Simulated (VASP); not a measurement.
Method: LDA (Ceperley-Alder, Perdew-Zunger), VASP's LDA PAW potentials (set 64) (plane waves; VASP).

Input for VASP

### KPOINTS
```
Automatic mesh
0
Gamma
14 14 14
0 0 0
```

POSCAR:
```
Pt
1.0
  0.0000000000   1.9481168575   1.9481168575
  1.9481168575   0.0000000000   1.9481168575
  1.9481168575   1.9481168575   0.0000000000
Pt
1
Cartesian
  1.9481168575   0.0000000000   1.9481168575
```

### INCAR
```
! general
SYSTEM  = Pt
PREC    = Accurate
ENCUT   = 400
LREAL   = .FALSE.
LASPH   = .TRUE.

! electronic loop
EDIFF   = 1E-8
NELM    = 100
ALGO    = Normal
LMAXMIX = 6

! smearing
ISMEAR  = 1
SIGMA   = 0.1

! ions
IBRION  = 1
NSW     = 30
ISIF    = 2
EDIFFG  = -0.001

! output
LWAVE   = .FALSE.
LCHARG  = .FALSE.
```

POTCAR, in this order: Pt (LDA.64 set). Program: vasp_std.

Output of the run:

File OUTCAR:
```
 ion  position               nearest neighbor table
   1  0.000  0.000  0.000-
  LATTYP: Found a face centered cubic cell.
 ALAT       =     3.8962337150
 Subroutine PRICEL returns:
 Original cell was already a primitive cell.
 Subroutine GETGRP returns: Found 48 space group operations
The static configuration has the point symmetry O_h .
The dynamic configuration has the point symmetry O_h .
 Subroutine INISYM returns: Found 48 space group operations
 Subroutine IBZKPT returns following result:
 Found    104 irreducible k-points:

 Following reciprocal coordinates:
            Coordinates               Weight
  0.000000  0.000000  0.000000      1.000000
  0.071429  0.000000  0.000000      8.000000
  0.142857  0.000000  0.000000      8.000000
  0.214286  0.000000  0.000000      8.000000
  0.285714  0.000000  0.000000      8.000000
  0.357143  0.000000  0.000000      8.000000
  0.428571  0.000000  0.000000      8.000000
  0.500000  0.000000  0.000000      4.000000
  0.071429  0.071429  0.000000      6.000000
  0.142857  0.071429  0.000000     24.000000
  0.214286  0.071429  0.000000     24.000000
  0.285714  0.071429  0.000000     24.000000
  0.357143  0.071429  0.000000     24.000000
  0.428571  0.071429  0.000000     24.000000
  0.500000  0.071429  0.000000     24.000000
 -0.428571  0.071429  0.000000     24.000000
 -0.357143  0.071429  0.000000     24.000000
 -0.285714  0.071429  0.000000     24.000000
 -0.214286  0.071429  0.000000     24.000000
 -0.142857  0.071429  0.000000     24.000000
 -0.071429  0.071429  0.000000     12.000000
  0.142857  0.142857  0.000000      6.000000
  0.214286  0.142857  0.000000     24.000000
  0.285714  0.142857  0.000000     24.000000
  0.357143  0.142857  0.000000     24.000000
...
```

File OSZICAR:
```
       N       E                     dE             d eps       ncg     rms          rms(c)
DAV:   1     0.237795385347E+02    0.23780E+02   -0.47212E+03  2200   0.818E+02
DAV:   2    -0.766627444455E+01   -0.31446E+02   -0.29296E+02  1981   0.156E+02
DAV:   3    -0.794674340272E+01   -0.28047E+00   -0.27639E+00  2282   0.148E+01
DAV:   4    -0.794749602537E+01   -0.75262E-03   -0.75258E-03  2073   0.815E-01
DAV:   5    -0.794750161016E+01   -0.55848E-05   -0.55853E-05  2132   0.648E-02    0.140E+01
DAV:   6    -0.756426673906E+01    0.38323E+00   -0.98873E-01  1910   0.899E+00    0.720E+00
DAV:   7    -0.751795848135E+01    0.46308E-01   -0.16073E-01  1990   0.346E+00    0.261E+00
DAV:   8    -0.751318448102E+01    0.47740E-02   -0.50467E-03  1997   0.761E-01    0.473E-01
DAV:   9    -0.751307457222E+01    0.10991E-03   -0.43700E-05  1972   0.728E-02    0.255E-02
DAV:  10    -0.751307666792E+01   -0.20957E-05   -0.16404E-06  2160   0.992E-03    0.223E-03
DAV:  11    -0.751307669000E+01   -0.22079E-07   -0.41032E-08  2264   0.206E-03    0.914E-04
DAV:  12    -0.751307668852E+01    0.14786E-08   -0.14250E-09  1098   0.358E-04
   1 F= -.75130767E+01 E0= -.75132123E+01  d E =-.751308E+01
```

OUTCAR:
```
------------------------ aborting loop because EDIFF is reached ----------------------------------------
  FORCE on cell =-STRESS in cart. coord.  units (eV):
  Direction    XX          YY          ZZ          XY          YZ          ZX
  --------------------------------------------------------------------------------------
  Total       -0.0042642     -0.0042642     -0.0042642      0.0000000      0.0000000      0.0000000
  in kB       -0.4620343     -0.4620343     -0.4620343      0.0000000      0.0000000      0.0000000
  external PRESSURE =      -0.4620343 kB  Pullay stress =       0.0000000 kB
  volume of cell :       14.79
      direct lattice vectors                 reciprocal lattice vectors
     0.000000000  1.948116858  1.948116858    -0.256658115  0.256658115  0.256658115
     1.948116858  0.000000000  1.948116858     0.256658115 -0.256658115  0.256658115
     1.948116858  1.948116858  0.000000000     0.256658115  0.256658115 -0.256658115
 POSITION                                       TOTAL-FORCE (eV/Angst)
 -----------------------------------------------------------------------------------
      0.00000      0.00000      0.00000         0.000000      0.000000      0.000000
 -----------------------------------------------------------------------------------
    total drift:                                0.000000     -0.000000      0.000000
  FREE ENERGIE OF THE ION-ELECTRON SYSTEM (eV)
  ---------------------------------------------------
  free  energy   TOTEN  =        -7.5130766885 eV

  energy  without entropy=       -7.5134835043  energy(sigma->0) =       -7.51321229

 reached required accuracy - stopping structural energy minimisation
```
(Selected blocks of OUTCAR.)

The compound is Pt in the fcc structure. It was relaxed first. The start is the result of an earlier pass.
